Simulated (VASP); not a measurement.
Consider the following.

```xyz
2
Lattice="1.4966 -2.5921 0.0000 1.4966 2.5921 0.0000 0.0000 0.0000 5.8510" Properties=species:S:1:pos:R:3 pbc="T T T"
Cd     1.4966     0.8640     1.4628
Cd     1.4966    -0.8640     4.3883
```

Level of theory: PBE GGA, VASP's PBE PAW potentials (set 64) (plane waves; VASP). Numerical set-up: 480 eV cut-off, 18×18×8 Γ-centred mesh, first-order Methfessel-Paxton smearing of 0.10 eV, potentials Cd.

Each row applies one change to this cell, which was relaxed at other settings and keeps the small stress of the first row; at a fixed cut-off the stress holds a Pulay part, so it need not integrate to ΔE exactly. Stress is in GPa, positive when the cell is compressed.

```json
[
 {"change": "none", "ΔE (meV/atom)": "0.0", "σxx": "1.09", "σyy": "1.09", "σzz": "0.30", "largest shear component, with its sign (GPa)": "0.00", "largest force (eV/Å)": "0.000"},
 {"change": "uniaxial strain of +0.5 % along z", "ΔE (meV/atom)": "-0.2", "σxx": "0.99", "σyy": "0.99", "σzz": "0.02", "largest shear component, with its sign (GPa)": "0.00", "largest force (eV/Å)": "0.000"},
 {"change": "uniaxial strain of -0.5 % along z", "ΔE (meV/atom)": "0.3", "σxx": "1.20", "σyy": "1.20", "σzz": "0.58", "largest shear component, with its sign (GPa)": "0.00", "largest force (eV/Å)": "0.000"},
 {"change": "uniaxial strain of +1.0 % along z", "ΔE (meV/atom)": "-0.2", "σxx": "0.90", "σyy": "0.90", "σzz": "-0.25", "largest shear component, with its sign (GPa)": "0.00", "largest force (eV/Å)": "0.000"},
 {"change": "uniaxial strain of -1.0 % along z", "ΔE (meV/atom)": "0.9", "σxx": "1.32", "σyy": "1.32", "σzz": "0.87", "largest shear component, with its sign (GPa)": "0.00", "largest force (eV/Å)": "0.000"},
 {"change": "uniaxial strain of +1.5 % along z", "ΔE (meV/atom)": "0.0", "σxx": "0.83", "σyy": "0.83", "σzz": "-0.54", "largest shear component, with its sign (GPa)": "0.00", "largest force (eV/Å)": "0.000"},
 {"change": "uniaxial strain of -1.5 % along z", "ΔE (meV/atom)": "1.7", "σxx": "1.49", "σyy": "1.49", "σzz": "1.13", "largest shear component, with its sign (GPa)": "0.00", "largest force (eV/Å)": "0.000"},
 {"change": "uniaxial strain of +2.0 % along z", "ΔE (meV/atom)": "0.5", "σxx": "0.76", "σyy": "0.76", "σzz": "-0.81", "largest shear component, with its sign (GPa)": "0.00", "largest force (eV/Å)": "0.000"},
 {"change": "uniaxial strain of -2.0 % along z", "ΔE (meV/atom)": "(withheld)", "σxx": "(withheld)", "σyy": "(withheld)", "σzz": "(withheld)", "largest shear component, with its sign (GPa)": "(withheld)", "largest force (eV/Å)": "(withheld)"},
 {"change": "uniaxial strain of +2.5 % along z", "ΔE (meV/atom)": "1.1", "σxx": "0.70", "σyy": "0.70", "σzz": "-1.08", "largest shear component, with its sign (GPa)": "0.00", "largest force (eV/Å)": "0.000"},
 {"change": "uniaxial strain of -2.5 % along z", "ΔE (meV/atom)": "(withheld)", "σxx": "(withheld)", "σyy": "(withheld)", "σzz": "(withheld)", "largest shear component, with its sign (GPa)": "(withheld)", "largest force (eV/Å)": "(withheld)"},
 {"change": "uniaxial strain of +3.0 % along z", "ΔE (meV/atom)": "2.0", "σxx": "0.64", "σyy": "0.64", "σzz": "-1.30", "largest shear component, with its sign (GPa)": "0.00", "largest force (eV/Å)": "0.000"},
 {"change": "uniaxial strain of -3.0 % along z", "ΔE (meV/atom)": "5.0", "σxx": "2.14", "σyy": "2.14", "σzz": "1.81", "largest shear component, with its sign (GPa)": "0.00", "largest force (eV/Å)": "0.000"}
]
```

Task: Fill in the missing entries.

Result: 
- uniaxial strain of -2.0 % along z, ΔE (meV/atom): 2.6
- uniaxial strain of -2.0 % along z, σxx: 1.67
- uniaxial strain of -2.0 % along z, σyy: 1.67
- uniaxial strain of -2.0 % along z, σzz: 1.38
- uniaxial strain of -2.0 % along z, largest shear component, with its sign (GPa): 0.00
- uniaxial strain of -2.0 % along z, largest force (eV/Å): 0.000
- uniaxial strain of -2.5 % along z, ΔE (meV/atom): 3.7
- uniaxial strain of -2.5 % along z, σxx: 1.88
- uniaxial strain of -2.5 % along z, σyy: 1.88
- uniaxial strain of -2.5 % along z, σzz: 1.62
- uniaxial strain of -2.5 % along z, largest shear component, with its sign (GPa): 0.00
- uniaxial strain of -2.5 % along z, largest force (eV/Å): 0.000

Failed runs are left out, and for metals the shear rows, which the mesh's noise covers.

The compound is Cd in the hcp structure.
